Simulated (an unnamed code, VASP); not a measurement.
# Ru (generalised stacking fault on (001) of Ru (basal plane)) in two plane-wave programs

Aim: how closely do two programs agree when they are given the same cell, functional and k mesh? Of the first pair: The structure shown is the start of the unnamed-code relaxation below; VASP solves that cell, so the two are compared at the walk's first step.

Method: plane waves, with VASP 6.6.1 beside it; PBE, in the unnamed code.

### Step 1. Starting point

The cell holds 12 atoms: 12 Ru. Its edges and angles: a = 2.715 Å, b = 2.715 Å, c = 25.684 Å, α = 90.9°, β = 89.1°, γ = 120.0°. It derives from Ru. 48 atoms of Ru, stacked on (0 0 1); one fault a cell: the periodic image above is shifted rigidly by 0.470 A along the in-plane vector of length 4.703 A (<112> type); atoms relaxed along the normal alone with the MACE-MP-0b2 potential. Lattice constants are starting values near those of PBE. Folded to one surface cell (a quarter of the atoms). The structure's axis is c.

### Step 2. The unnamed code: relaxation, PBE

The unnamed code runs on its default PAW (the set named soft_2) files.

The two programs are compared at the cell with which this relaxation starts, whose forces are those of its first step.

Input file input.yaml:

```yaml
crystal:
  lattice:
    - [2.715, 0.0, 0.0]
    - [-1.3575, 2.35126, 0.0]
    - [0.40725, -0.23513, 25.68]
  atoms:
    - { symbol: Ru, position: [0.3054, 0.6946, 0.27917] }
    - { symbol: Ru, position: [0.96376, 0.03624, 0.36236] }
    - { symbol: Ru, position: [0.28882, 0.71118, 0.44515] }
    - { symbol: Ru, position: [0.94718, 0.05282, 0.52819] }
    - { symbol: Ru, position: [0.2722, 0.7278, 0.61142] }
    - { symbol: Ru, position: [0.93052, 0.06948, 0.69471] }
    - { symbol: Ru, position: [0.25552, 0.74448, 0.77803] }
    - { symbol: Ru, position: [0.91386, 0.08614, 0.86132] }
    - { symbol: Ru, position: [0.23888, 0.76112, 0.94455] }
    - { symbol: Ru, position: [0.89724, 0.10276, 0.02759] }
    - { symbol: Ru, position: [0.2223, 0.7777, 0.11038] }
    - { symbol: Ru, position: [0.88064, 0.11936, 0.19357] }
kpoints:
  mp_grid: { grid: [11, 11, 1] }
hamiltonian:
  xc: pbe
scf:
  occupations: { method: fermi_dirac, width: 0.1 }
output:
  forces: true
relax:
  f_tol: 0.05
  max_steps: 120
  constraints: [{ sites: [0, 1, 2, 3, 4, 5, 6, 7, 8, 9, 10, 11], fix: xy }]
```

The run is started by

```
$ dft run input.yaml --threads 6 --pin off --max-ram 102400MiB --backend cuda --events-out ev --progress --plain --runs-dir out
```

Numbers of over 12 decimals in the logs are rounded to 6 here.

The log of the run:

```text
Warning: the atoms were moved onto the symmetric positions of the space group found under crystal.symmetry.tolerance 1.0e-5 (fractional; no operation is sought that the atoms, as they stand in a round, miss by more than twice it, and no atom is moved by as much as it), and the run uses the moved positions. Before a round's move an operation carried an atom to 6.27e-5 Å from where it should land, the largest such dist [...]
Warning: crystal.symmetry: narrowed to the stabiliser of the relax constraints — unitary ops 4 → 2; lowered at sites 0, 1, 2, 3, 4, 5, 6, 7, 8, 9, 10, 11 (the operations that carried what is held of a site onto what its image site leaves free; the constrained walk keeps no symmetry that its constraints do not admit)
Engine: dft, x86_64-unknown-linux-gnu
Pseudopotentials: kind: paw
Pseudopotential: Ru, paw, valence charge 16, recommended cutoff 420 eV (normal), Ru.paw
Functional definition: PBE
  parameter kappa = 0.804
  parameter beta = 0.066725
  exchange = pbe_x(kappa = kappa, mu = beta*pi^2/3)
  correlation = pbe_c(beta = beta)
device memory: the entry about to start is reckoned to put 11.1 GiB on a device that reports 57.4 GiB free
GPU FFT provider: cuFFT
GPU libraries: cuBLAS 13.8.2, cuFFT 12.4.0, cuSOLVER 12.3.4
Crystal: 12 atoms, lattice volume = 163.933 Å³
Basis set: ecut = 420 eV, 3239 PW (Γ), exchange–correlation on 40×40×360 points (8 copies of the dense FFT grid, shifted against one another)
Bands: 116, of which v1, the nominal top of the filled ones, is band 96 counted from 1 (95 counted from 0)
Symmetry: 2 space group operations
k-points: 61 of 121
Non-local potential: Ru, projectors of the file, l = 0: 3, l = 1: 2, l = 2: 2, l = 3: 1
PAW form: soft (Blöchl's): semilocal exchange-correlation on the pseudo side does not see the compensation charge
PAW one-centre angular grid: Ru, 590 points (default); XC on 64 Gauss nodes
Initial density: superposition of atomic densities (neutral atoms: chi_scale 0, normalization atom), corrected by the library's trained network
Initial wavefunctions: pseudopotential atomic-orbital guess
GPU buffer pool allocated for 72000 grid points (all kernels)
GPU transforms: local potential and band sums: pruned to the plane-wave sphere, on 18×18×180
Functional: x = pbe(κ = 0.804, μ = 0.219515), c = pbe(β = 0.066725)
SCF iter   1: F=—  HF=-70544.120034 eV  |F-HF|=—  |Δ(HF+E_count)|=         —  Δρ=7.74e-3  dr2=9.13e-1  ethr=1.77e-3  ⟨swp⟩=4.9  Hψ=21458  notcnv=0
preconditioner: auto → Kerker (q_TF=auto, 2.801 Å⁻¹)  [metal: Δε(μ)=0.006 eV  Ē_g=5.041 eV  σ=0.100 eV  W_gap=0.02  n_scr=64 (ndim 8)  ℏωp=28.4 eV  f_vac=0.000  D(μ)=11.10/eV (n_scr^D=142)]
SCF iter   2: F=—  HF=-70544.133761 eV  |F-HF|=—  |Δ(HF+E_count)|=   1.37e-2  Δρ=4.37e-3  dr2=3.31e-1  ethr=4.75e-4  ⟨swp⟩=1.0  Hψ=8174  notcnv=0
SCF iter   3: F=—  HF=-70544.138600 eV  |F-HF|=—  |Δ(HF+E_count)|=   4.84e-3  Δρ=4.66e-4  dr2=1.02e-2  ethr=1.73e-4  ⟨swp⟩=1.0  Hψ=7076  notcnv=0
SCF iter   4: F=—  HF=-70544.138846 eV  |F-HF|=—  |Δ(HF+E_count)|=   2.46e-4  Δρ=1.81e-4  dr2=1.33e-3  ethr=5.31e-6  ⟨swp⟩=1.0  Hψ=7076  notcnv=0
SCF iter   5: F=—  HF=-70544.138832 eV  |F-HF|=—  |Δ(HF+E_count)|=   1.32e-5  Δρ=7.57e-5  dr2=7.64e-5  ethr=6.93e-7  ⟨swp⟩=1.2  Hψ=7104  notcnv=0
SCF iter   6: F=-70544.138827 eV  HF=-70544.138829 eV  |F-HF|=2.22e-6  |Δ(HF+E_count)|=   3.64e-6  Δρ=1.62e-5  dr2=2.46e-6  ethr=3.26e-8  ⟨swp⟩=3.0  Hψ=19072  notcnv=0
SCF 1 converged in 6 iterations: F = -70544.138827 eV  dr2 = 2.46e-6
  greatest PAW one-centre occupation: 0.998 electrons in one spin orbital (limit 2), on the Ru atom at site 11 (counted from 0), in its partial waves of l = 0
relax step   1: F+E_penalty+E_count = -70544.13882654 eV  Δ(F+E_penalty+E_count) = +0.000e0 eV  max|allowed force component| = 3.103e-1 eV/Å  Δτ_max = 0.0000 Å  (6 SCF iters, dr2 threshold 6.25e-5 eV, accepted)
[...]
relax step   2: F+E_penalty+E_count = -70544.14530437 eV  Δ(F+E_penalty+E_count) = -6.478e-3 eV  max|allowed force component| = 4.948e-2 eV/Å  Δτ_max = 0.0163 Å  (6 SCF iters, dr2 threshold 6.02e-6 eV, accepted)
[...]
relax step   3: F+E_penalty+E_count = -70544.14530455 eV  Δ(F+E_penalty+E_count) = -1.787e-7 eV  max|allowed force component| = 4.950e-2 eV/Å  Δτ_max = 0.0000 Å  (6 SCF iters, accepted)
SCF converged after 6 iterations
Free energy (F): -70544.145305 eV
Harris-Foulkes:  -70544.145305 eV  (|F-HF|=0.00e0)
Internal energy: -70543.787317 eV  (E = F + TS)
E sigma→0 (E₀):  -70543.966311 eV
Entropy (-TS):   -0.357988 eV (-29.832 meV/atom)
Fermi energy:    23.316834 eV
--- Per-component energies (eV) ---
  E_band       = -666.451946
  E_kinetic    = 6171.087144
  E_local      = -15197.390071  (includes V_loc(G=0)·N_el)
  E_nonlocal   = 4115.838488
  E_hartree    = 4887.680590
  E_xc         = -2287.629943
  E_vxc        = -2872.178804  (∫ρ·V_xc dr)
  E_paw        = -41528.303272  (= ΣΔE_a)
  E_vpaw       = -2659.167572  (= ΣTr[D̂ρ^β])
  E_aug_tail   = -0.002314  (compensation charges beyond the density's cutoff)
  E_ewald      = -26705.067940
  E_smearing   = -0.357988  (= −TS)
  E_closure    = -0.000000  (closes the sum)
  Σ components = -70544.145305   (vs F -70544.145305, Δ=0.00e0)
--- Forces (eV/Å), atoms counted from 1 ---
  atom   1  Ru    -0.58505684     0.33778272    -0.01223221
  atom   2  Ru     0.07748358    -0.04473516     0.02405603
  atom   3  Ru     0.00177030    -0.00102208     0.02036387
  atom   4  Ru    -0.02618752     0.01511937    -0.01719514
  atom   5  Ru     0.00645108    -0.00372453    -0.04949588
  atom   6  Ru    -0.01797184     0.01037605    -0.02249674
  atom   7  Ru     0.01797184    -0.01037605     0.02249674
  atom   8  Ru    -0.00645108     0.00372453     0.04949588
  atom   9  Ru     0.02618752    -0.01511937     0.01719514
  atom  10  Ru    -0.00177030     0.00102208    -0.02036387
  atom  11  Ru    -0.07748358     0.04473516    -0.02405603
  atom  12  Ru     0.58505684    -0.33778272     0.01223221
  max |Σ_I F_I| component: 3.47e-18 eV/Å
--- Relaxed structure (3 steps of the walk, 3 accepted, 0 SCFs on fresh bases) ---
  F+E_penalty+E_count = -70544.14530455 eV   max|allowed force component| = 4.950e-2 eV/Å
  atoms:
    - { symbol: Ru, position: [0.305343, 0.694657, 0.279805] }
    - { symbol: Ru, position: [0.963777, 0.036223, 0.362153] }
    - { symbol: Ru, position: [0.288822, 0.711178, 0.445098] }
    - { symbol: Ru, position: [0.947124, 0.052876, 0.528720] }
    - { symbol: Ru, position: [0.272152, 0.727848, 0.611866] }
    - { symbol: Ru, position: [0.930515, 0.069485, 0.694831] }
    - { symbol: Ru, position: [0.255539, 0.744461, 0.777909] }
    - { symbol: Ru, position: [0.913901, 0.086099, 0.860874] }
    - { symbol: Ru, position: [0.238930, 0.761070, 0.944020] }
    - { symbol: Ru, position: [0.897232, 0.102768, 0.027642] }
    - { symbol: Ru, position: [0.222276, 0.777724, 0.110587] }
    - { symbol: Ru, position: [0.880710, 0.119290, 0.192935] }
```

Wall time 8.8 s (1 × NVIDIA H100 80GB HBM3 with 6 threads of AMD EPYC 7R13 (Zen 3), shared host); peak memory 1.1 GiB.

In the SCF lines HF is the Harris–Foulkes energy and dr2 the Hartree energy of the density residual, in eV; the loop may stop once dr2 is under the threshold and the program's other checks hold. Hψ counts applications of the Hamiltonian.

### Step 3. VASP: single point, PBE, start cell, pair 1

The same cell, functional, mesh and smearing now go to VASP, with its own data sets.

Lines of VASP's logs that name or quote its potential files are left out.

Input file INCAR:

```
SYSTEM = Ru
PREC = Accurate
ENCUT = 400
EDIFF = 1E-06
NELM = 120
ISMEAR = -1
SIGMA = 0.1
LREAL = .FALSE.
ALGO = Normal
GGA = PE
NBANDS = 104
LASPH = .TRUE.
LORBIT = 11
LWAVE = .FALSE.
LCHARG = .FALSE.
ISIF = 2
GGA_COMPAT = .FALSE.
KPAR = 2
```

Input file POSCAR:

```
Ru
1.0
    2.7150000000      0.0000000000      0.0000000000
   -1.3575000000      2.3512600000      0.0000000000
    0.4072500000     -0.2351300000     25.6800000000
Ru
12
Direct
    0.3054165630      0.6945798963      0.2791705607
    0.9637635602      0.0362328991      0.3623598131
    0.2888275697      0.7111688896      0.4451518692
    0.9471865500      0.0528099093      0.5281911994
    0.2721975428      0.7277989165      0.6114213396
    0.9305344153      0.0694620440      0.6947118380
    0.2555366464      0.7444598129      0.7780295950
    0.9138735189      0.0861229404      0.8613200934
    0.2388845117      0.7611119476      0.9445502336
    0.8972434920      0.1027529673      0.0275895639
    0.2223075015      0.7776889578      0.1103816199
    0.8806544987      0.1193419606      0.1935708723
```

Input file KPOINTS:

```
Automatic mesh
0
Gamma
11 11 1
0 0 0
```

Potentials, in the order of the species: Ru_pv (PBE family, release 64).

The run is started by

```
$ mpirun -np 2 vasp_std
```

The log of the run:

```text
[banner, memory and clock lines left out]
running    2 mpi-ranks, on    1 nodes
 distrk:  each k-point on    1 cores,    2 groups
 distr:  one band on    1 cores,    1 groups

 POSCAR found type information on POSCAR Ru
 POSCAR found :  1 types and      12 ions
 LDA part: xc-table for (Slater+PW92), standard interpolation
 POSCAR, INCAR and KPOINTS ok, starting setup
 FFT: planning ... GRIDC
 FFT: planning ... GRID_SOFT
 FFT: planning ... GRID
 WAVECAR not read
 entering main loop
       N       E                     dE             d eps       ncg     rms          rms(c)
DAV:   1     0.196704154568E+04    0.19670E+04   -0.86320E+04  7624   0.150E+03
DAV:   2    -0.328552663883E+02   -0.19999E+04   -0.19286E+04  7784   0.520E+02
DAV:   3    -0.115750821153E+03   -0.82896E+02   -0.77313E+02  8592   0.105E+02
DAV:   4    -0.118469272931E+03   -0.27185E+01   -0.26521E+01  8432   0.147E+01
DAV:   5    -0.118690307846E+03   -0.22103E+00   -0.21282E+00  9600   0.244E+00    0.429E+01
DAV:   6    -0.111321360658E+03    0.73689E+01   -0.22257E+01  7920   0.202E+01    0.117E+01
DAV:   7    -0.179685328083E+03   -0.68364E+02   -0.96592E+01 10384   0.775E+01    0.692E+01
DAV:   8    -0.110346911153E+03    0.69338E+02   -0.59021E+01 10072   0.289E+01    0.400E+00
DAV:   9    -0.110839317178E+03   -0.49241E+00   -0.58965E+00  8392   0.854E+00    0.368E+00
DAV:  10    -0.110725184912E+03    0.11413E+00   -0.64349E-01  8600   0.599E+00    0.189E+00
DAV:  11    -0.110750544534E+03   -0.25360E-01   -0.32155E-01  9128   0.489E+00    0.216E+00
DAV:  12    -0.110679780456E+03    0.70764E-01   -0.21367E-01  9128   0.335E+00    0.604E-01
DAV:  13    -0.110679109710E+03    0.67075E-03   -0.36674E-02  8720   0.146E+00    0.528E-01
DAV:  14    -0.110676728586E+03    0.23811E-02   -0.12351E-02  8648   0.959E-01    0.285E-01
DAV:  15    -0.110676221279E+03    0.50731E-03   -0.31753E-03  8736   0.415E-01    0.157E-01
DAV:  16    -0.110676006809E+03    0.21447E-03   -0.95208E-04  8784   0.264E-01    0.900E-02
DAV:  17    -0.110675971590E+03    0.35220E-04   -0.15353E-04  8672   0.904E-02    0.403E-02
DAV:  18    -0.110675965077E+03    0.65124E-05   -0.49777E-05  8288   0.406E-02    0.962E-03
DAV:  19    -0.110675963250E+03    0.18273E-05   -0.35360E-06  5112   0.122E-02    0.525E-03
DAV:  20    -0.110675962560E+03    0.69027E-06   -0.87696E-07  4544   0.430E-03
   1 F= -.11067596E+03 E0= -.11049623E+03  d E =-.359458E+00
```

Parts of OUTCAR (step 3):

```text
ion  position               nearest neighbor table
   1  0.305  0.695  0.279-  12 2.60  12 2.60   2 2.65   2 2.65   2 2.65  12 3.00
   2  0.964  0.036  0.362-   3 2.64   3 2.64   3 2.64   1 2.65   1 2.65   1 2.65
   3  0.289  0.711  0.445-   2 2.64   2 2.64   2 2.64   4 2.65   4 2.65   4 2.65
   4  0.947  0.053  0.528-   3 2.65   3 2.65   3 2.65   5 2.65   5 2.65   5 2.65
   5  0.272  0.728  0.611-   4 2.65   4 2.65   4 2.65   6 2.65   6 2.65   6 2.65
   6  0.931  0.069  0.695-   5 2.65   5 2.65   5 2.65   7 2.65   7 2.65   7 2.65
   7  0.256  0.744  0.778-   8 2.65   8 2.65   8 2.65   6 2.65   6 2.65   6 2.65
   8  0.914  0.086  0.861-   9 2.65   9 2.65   9 2.65   7 2.65   7 2.65   7 2.65
   9  0.239  0.761  0.945-  10 2.65  10 2.65  10 2.65   8 2.65   8 2.65   8 2.65
  10  0.897  0.103  0.028-  11 2.64  11 2.64  11 2.64   9 2.65   9 2.65   9 2.65
  11  0.222  0.778  0.110-  10 2.64  10 2.64  10 2.64  12 2.65  12 2.65  12 2.65
  12  0.881  0.119  0.194-   1 2.60   1 2.60  11 2.65  11 2.65  11 2.65   1 3.00

  LATTYP: Found a base centered monoclinic cell.
 ALAT       =     4.7025184569
 B/A-ratio  =     0.5773503955
 C/A-ratio  =     5.4618191367
 COS(beta)  =    -0.0183089961

 Subroutine GETGRP returns: Found  4 space group operations
 (whereof  2 operations were pure point group operations)

The static configuration has the point symmetry C_1h.
 The point group associated with its full space group is C_2h.

 Found     36 irreducible k-points:

   k-points           NKPTS =     36   k-points in BZ     NKDIM =     36   number of bands    NBANDS=    104

   dimension x,y,z NGX =    18 NGY =   18 NGZ =  168
   dimension x,y,z NGXF=    36 NGYF=   36 NGZF=  336

   ENCUT  =  400.0 eV  29.40 Ry    5.42 a.u.   4.43  4.43 41.88*2*pi/ulx,y,z

   NELECT =     168.0000    total number of electrons

 k-points in reciprocal lattice and weights: Automatic mesh
   0.00000000  0.00000000  0.00000000       0.008
   0.09090909 -0.00000000  0.00000000       0.033
   0.18181818 -0.00000000 -0.00000000       0.033
   0.27272727 -0.00000000  0.00000000       0.033
   0.36363636 -0.00000000 -0.00000000       0.033
   0.45454545 -0.00000000  0.00000000       0.033
   0.09090909  0.09090909  0.00000000       0.017
   0.18181818  0.09090909  0.00000000       0.033
   0.27272727  0.09090909 -0.00000000       0.033
[...]
0.45454545  0.45454545 -0.00000000       0.017
  -0.45454545  0.45454545  0.00000000       0.017

 average (electrostatic) potential at core
       1 -67.2662       2 -67.3405       3 -67.3198       4 -67.3086       5 -67.3061
       6 -67.3058       7 -67.3058       8 -67.3061       9 -67.3086      10 -67.3198
      11 -67.3405      12 -67.2662

 E-fermi :  12.6994

 k-point     1 :       0.0000    0.0000    0.0000
  band No.  band energies     occupation
    ...
     87      11.9331      1.99906
     88      12.3800      1.92119
     89      12.4013      1.90339
     90      12.4814      1.79686
     91      12.7101      0.94641
     92      13.0126      0.08363
     93      13.0706      0.04768
     94      13.1521      0.02140
     95      13.1720      0.01758
     96      13.2818      0.00590
    ...

 k-point     2 :       0.0909   -0.0000    0.0000
  band No.  band energies     occupation
    ...
     90      12.2931      1.96620
     91      12.3836      1.91847
     92      12.4622      1.82940
     93      12.5433      1.65297
     94      12.6800      1.09655
     95      13.0960      0.03719
     96      13.2834      0.00580
     97      13.4344      0.00128
     98      13.5012      0.00066
     99      13.6597      0.00014
    ...

 k-point     3 :       0.1818   -0.0000   -0.0000
  band No.  band energies     occupation
    ...
     88      11.7617      1.99983
     89      12.0002      1.99816
     90      12.0435      1.99717
     91      12.3474      1.94252
     92      12.4738      1.81030
     93      12.8118      0.49067
     94      12.8490      0.36618
     95      13.0920      0.03869
     96      13.2682      0.00675
     97      13.6704      0.00012
    ...

  Total        1.1953243      1.7640450      3.9734894      0.4925258      0.6373224     -1.1038755
  in kB       11.6823661     17.2406937     38.8344476      4.8136453      6.2287982    -10.7886020
  external PRESSURE =      22.5858358 kB  Pullay stress =       0.0000000 kB

  energy-cutoff  :      400.00
  volume of cell :      163.93
      direct lattice vectors                 reciprocal lattice vectors
     2.715000000  0.000000000  0.000000000     0.368324125  0.212651940 -0.003894048
    -1.357500000  2.351260000  0.000000000     0.000000000  0.425303880  0.003894147
     0.407250000 -0.235130000 25.680000000     0.000000000  0.000000000  0.038940810

 POSITION                                       TOTAL-FORCE (eV/Angst)
 -----------------------------------------------------------------------------------
      0.00001      1.56750      7.16910        -0.653092      0.377063      0.310264
      2.71500     -0.00001      9.30540         0.082872     -0.047846     -0.150882
      0.00004      1.56747     11.43150         0.002590     -0.001495     -0.063685
      2.71503     -0.00002     13.56395        -0.026791      0.015468      0.102597
      0.00003      1.56748     15.70130         0.006486     -0.003745      0.036874
      2.71503     -0.00002     17.84020        -0.018279      0.010553     -0.012381
      0.00003      1.56748     19.97980         0.018279     -0.010553      0.012381
      2.71503     -0.00002     22.11870        -0.006486      0.003745     -0.036874
      0.00003      1.56748     24.25605         0.026791     -0.015468     -0.102597
      2.30776      0.23511      0.70850        -0.002590      0.001495      0.063685
     -0.40719      1.80259      2.83460        -0.082872      0.047846      0.150882
      2.30780      0.23509      4.97090         0.653092     -0.377063     -0.310264
 -----------------------------------------------------------------------------------
    total drift:                                0.009443      0.047539     -0.000268

  FREE ENERGIE OF THE ION-ELECTRON SYSTEM (eV)
  ---------------------------------------------------
  free  energy   TOTEN  =      -110.6759625596 eV

  energy  without entropy=     -110.3165044400  energy(sigma->0) =     -110.49623350

 total charge
# of ion       s       p       d       tot
------------------------------------------
    1        0.401   6.300   5.948  12.648
    2        0.405   6.313   5.947  12.664
    3        0.406   6.314   5.950  12.670
    4        0.405   6.312   5.948  12.664
    5        0.404   6.311   5.945  12.660
    6        0.404   6.310   5.945  12.659
    7        0.404   6.310   5.945  12.659
    8        0.404   6.311   5.945  12.660
    9        0.405   6.312   5.948  12.664
   10        0.406   6.314   5.950  12.670
   11        0.405   6.313   5.947  12.664
   12        0.401   6.300   5.948  12.648
--------------------------------------------------
tot          4.846  75.718  71.366 151.930

[... 3 further parts left out ...]
```

The run ends at a pressure of 2.26 GPa, with forces up to 0.82 eV/Å.

### Step 4. Differences

Known differences besides the potentials themselves: the data sets hold 192 valence electrons in the unnamed code (on its default PAW (the set named soft_2) files) and 168 in VASP; the cutoff is 420 eV in the unnamed code and 400 eV in VASP. Total energies have different zeros and are not compared.

Forces on 7 of the 12 atoms, those with the largest forces and the largest differences (eV/Å; atoms numbered as in POSCAR):

```
atom        unnamed x, y, z           VASP x, y, z
 Ru1   -0.654, 0.378, 0.310   -0.653, 0.377, 0.310
 Ru2  0.083, -0.048, -0.151  0.083, -0.048, -0.151
 Ru4   -0.027, 0.015, 0.102   -0.027, 0.015, 0.103
 Ru9  0.027, -0.015, -0.102  0.027, -0.015, -0.103
Ru10   -0.003, 0.002, 0.064   -0.003, 0.001, 0.064
Ru11   -0.083, 0.048, 0.151   -0.083, 0.048, 0.151
Ru12  0.654, -0.378, -0.310  0.653, -0.377, -0.310
```

The forces differ by 0.3 meV/Å r.m.s., which is 0.2 % of the r.m.s. force of 0.199 eV/Å (both taken over all components).

### Step 5. The unnamed code: relaxation, PBE

This run makes the geometry at which the two programs are then compared.

The structure compared here is the end of the unnamed-code relaxation.

This is the run of step 2 again, met here at its other cell.

(Part 1 of 2 ends here.)

[Lines on the potential files, build, host, timing and source positions are cut from VASP's logs without a mark.]

[Logs are printed without paths, hosts, clocks, repeated set-up lines and the standing remarks that a program may print on its own settings, such as how far it seeks lower states.]

[Hosts, paths, dates, database ids (printed as entryN), source tags and the programs' standing remarks are cut or masked in the printed files.]

[VASP runs that did not converge can be left out without a line of their own.]
